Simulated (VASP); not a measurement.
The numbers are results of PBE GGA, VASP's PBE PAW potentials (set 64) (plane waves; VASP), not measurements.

Input for VASP

File POSCAR:
```
VN
4.1200880
  0.0000000000   0.5000000431   0.5000000431
  0.5000000431   0.0000000000   0.5000000431
  0.5000000431   0.5000000431   0.0000000000
V N
1 1
Cartesian
  0.0000000000   0.0000000000   0.0000000000
  0.5000000431   0.4514573906   0.5000000431
```

**KPOINTS**
```
Automatic mesh
0
Gamma
14 14 14
0 0 0
```

INCAR:
```
ENCUT=600
GGA=PE
LMAXMIX=4   ! l cut-off of mixed one-centre charges
ISIF=2   ! forces and stress, cell fixed
EDIFF=1E-7   ! SCF stop (eV)
SYSTEM=VN
LASPH=T
NELM=100
SIGMA=0.1   ! width (eV)
ISMEAR=1
ALGO=Normal   ! blocked Davidson
LCHARG=F
LREAL=F
PREC=Accurate
LWAVE=F
```

POTCAR, in this order: V_sv N (PBE.64 set). Program: vasp_std.

**Question.** What does the run give for the energy per atom (σ→0), pressure, largest force, band gap (on the k-mesh)?

**Answer.** 
| Property | Result |
|---|---|
| energy per atom (σ→0) | -9.585 eV/atom |
| band gap (on the k-mesh) | none (metal, semimetal or under 0.01 eV) |
| pressure | 6.70 GPa |
| largest force | 1.518 eV/Å |

### OSZICAR
```
...
DAV:   8    -0.191833409770E+02    0.12015E+00   -0.71978E-01  6612   0.129E+01    0.120E+00
DAV:   9    -0.191707125696E+02    0.12628E-01   -0.42423E-02  6632   0.319E+00    0.351E-01
DAV:  10    -0.191695897623E+02    0.11228E-02   -0.42947E-03  7938   0.858E-01    0.293E-01
DAV:  11    -0.191692886769E+02    0.30109E-03   -0.18098E-03  6499   0.568E-01    0.103E-01
DAV:  12    -0.191692691751E+02    0.19502E-04   -0.11332E-04  6504   0.136E-01    0.212E-02
DAV:  13    -0.191692700940E+02   -0.91892E-06   -0.37712E-06  7429   0.208E-02    0.250E-03
DAV:  14    -0.191692700560E+02    0.38071E-07   -0.22214E-07  6109   0.670E-03
   1 F= -.19169270E+02 E0= -.19169177E+02  d E =-.277734E-03
```

The compound is VN in the rock salt structure, which distorts at low temperature. This cell was strained or had an atom moved on purpose. The run is not spin-polarised, so no magnetic state was tried.
